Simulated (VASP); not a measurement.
Level of theory: PBE GGA, VASP's PBE PAW potentials (set 64) (plane waves; VASP).

Input for VASP

INCAR:
```
EDIFF=1E-7   ! SCF stop (eV)
PREC=Accurate
GGA=PE
EDIFFG=-0.01   ! ionic stop
SYSTEM=MgSe
LREAL=.False.   ! projection in real space or not
LCHARG=.False.
NSW=30   ! most ionic steps
LWAVE=.False.
ALGO=Normal
ENCUT=480   ! plane-wave cut-off (eV)
SIGMA=0.05
NELM=100   ! most electronic steps
LMAXMIX=4
ISMEAR=0   ! Gaussian
ISIF=2
LASPH=.True.   ! aspherical one-centre terms
IBRION=2   ! conjugate gradients
```

POSCAR:
```
MgSe
1.0
  0.0000000000   2.7518329873   2.8343879769
  2.7518329873   0.0000000000   2.8343879769
  2.7518329873   2.7518329873   0.0000000000
Mg Se
1 1
direct
  0.0000000000   0.0000000000   0.0000000000
  0.5000000000   0.5000000000   0.5000000000
```

KPOINTS:
```
Automatic
0
Gamma
8 8 8
```

POTCAR, in this order: Mg Se (PBE.64 set). Program: vasp_std.

The run wrote:

### OUTCAR
```
 ion  position               nearest neighbor table
   1  0.000  0.000  0.000-   2 2.75   2 2.75   2 2.75   2 2.75   2 2.83   2 2.83
   2  0.500  0.500  0.500-   1 2.75   1 2.75   1 2.75   1 2.75   1 2.83   1 2.83
  LATTYP: Found a body centered tetragonal cell.
 ALAT       =     3.8916795320
 C/A-ratio  =     1.4566399692
 Subroutine PRICEL returns:
 Original cell was already a primitive cell.
 Subroutine GETGRP returns: Found 16 space group operations
The static configuration has the point symmetry D_4h.
The dynamic configuration has the point symmetry D_4h.
 Subroutine INISYM returns: Found 16 space group operations
 Subroutine IBZKPT returns following result:
 Found     59 irreducible k-points:

 Following reciprocal coordinates:
            Coordinates               Weight
  0.000000  0.000000  0.000000      1.000000
  0.125000 -0.000000  0.000000      8.000000
  0.250000 -0.000000  0.000000      8.000000
  0.375000 -0.000000  0.000000      8.000000
  0.500000 -0.000000  0.000000      4.000000
  0.125000  0.125000  0.000000      2.000000
  0.250000  0.125000  0.000000      8.000000
  0.375000  0.125000  0.000000      8.000000
  0.500000  0.125000  0.000000      8.000000
 -0.375000  0.125000  0.000000      8.000000
 -0.250000  0.125000  0.000000      8.000000
 -0.125000  0.125000  0.000000      4.000000
  0.250000  0.250000  0.000000      2.000000
  0.375000  0.250000  0.000000      8.000000
  0.500000  0.250000  0.000000      8.000000
 -0.375000  0.250000  0.000000      8.000000
 -0.250000  0.250000  0.000000      4.000000
  0.375000  0.375000  0.000000      2.000000
  0.500000  0.375000  0.000000      8.000000
 -0.375000  0.375000  0.000000      4.000000
  0.500000  0.500000  0.000000      1.000000
  0.125000  0.000000  0.125000      4.000000
  0.250000 -0.000000  0.125000     16.000000
...
```

OSZICAR:
```
       N       E                     dE             d eps       ncg     rms          rms(c)
DAV:   1     0.232538606514E+02    0.23254E+02   -0.34112E+03   960   0.748E+02
DAV:   2    -0.674174744950E+01   -0.29996E+02   -0.28588E+02  1248   0.968E+01
DAV:   3    -0.780002658076E+01   -0.10583E+01   -0.10583E+01  1056   0.254E+01
DAV:   4    -0.780405302340E+01   -0.40264E-02   -0.40264E-02  1528   0.189E+00
DAV:   5    -0.780405472791E+01   -0.17045E-05   -0.17045E-05  1112   0.373E-02    0.290E+00
DAV:   6    -0.752467647891E+01    0.27938E+00   -0.60813E-01  1008   0.358E+00    0.182E+00
DAV:   7    -0.747946303158E+01    0.45213E-01   -0.23958E-01  1192   0.241E+00    0.922E-01
DAV:   8    -0.747864142831E+01    0.82160E-03   -0.10267E-02  1064   0.733E-01    0.210E-01
DAV:   9    -0.747859521436E+01    0.46214E-04   -0.15007E-04  1336   0.885E-02    0.128E-01
DAV:  10    -0.747861454531E+01   -0.19331E-04   -0.19671E-04  1168   0.772E-02    0.269E-02
DAV:  11    -0.747860913455E+01    0.54108E-05   -0.24129E-05  1080   0.242E-02    0.101E-02
DAV:  12    -0.747860928306E+01   -0.14851E-06   -0.18264E-06  1224   0.813E-03    0.145E-03
DAV:  13    -0.747860925553E+01    0.27529E-07   -0.16532E-08   736   0.111E-03
   1 F= -.74786093E+01 E0= -.74786093E+01  d E =-.747861E+01
```

### OUTCAR
```
------------------------ aborting loop because EDIFF is reached ----------------------------------------
  FORCE on cell =-STRESS in cart. coord.  units (eV):
  Direction    XX          YY          ZZ          XY          YZ          ZX
  --------------------------------------------------------------------------------------
  Total       -0.2498436     -0.2498436     -0.7679083      0.0000000      0.0000000     -0.0000000
  in kB       -9.3249241     -9.3249241    -28.6606802      0.0000000      0.0000000     -0.0000000
  external PRESSURE =     -15.7701761 kB  Pullay stress =       0.0000000 kB
  volume of cell :       42.93
      direct lattice vectors                 reciprocal lattice vectors
     0.000000000  2.751832987  2.834387977    -0.181697073  0.181697073  0.176404926
     2.751832987  0.000000000  2.834387977     0.181697073 -0.181697073  0.176404926
     2.751832987  2.751832987  0.000000000     0.181697073  0.181697073 -0.176404926
 POSITION                                       TOTAL-FORCE (eV/Angst)
 -----------------------------------------------------------------------------------
      0.00000      0.00000      0.00000        -0.000000      0.000000      0.000000
      2.75183      2.75183      2.83439         0.000000     -0.000000      0.000000
 -----------------------------------------------------------------------------------
    total drift:                                0.000000      0.000000      0.000000
  FREE ENERGIE OF THE ION-ELECTRON SYSTEM (eV)
  ---------------------------------------------------
  free  energy   TOTEN  =        -7.4786092555 eV

  energy  without entropy=       -7.4786092555  energy(sigma->0) =       -7.47860926

 reached required accuracy - stopping structural energy minimisation
```
(Selected blocks of OUTCAR.)

The compound is MgSe in the rock salt structure. This cell was strained or had an atom moved on purpose.
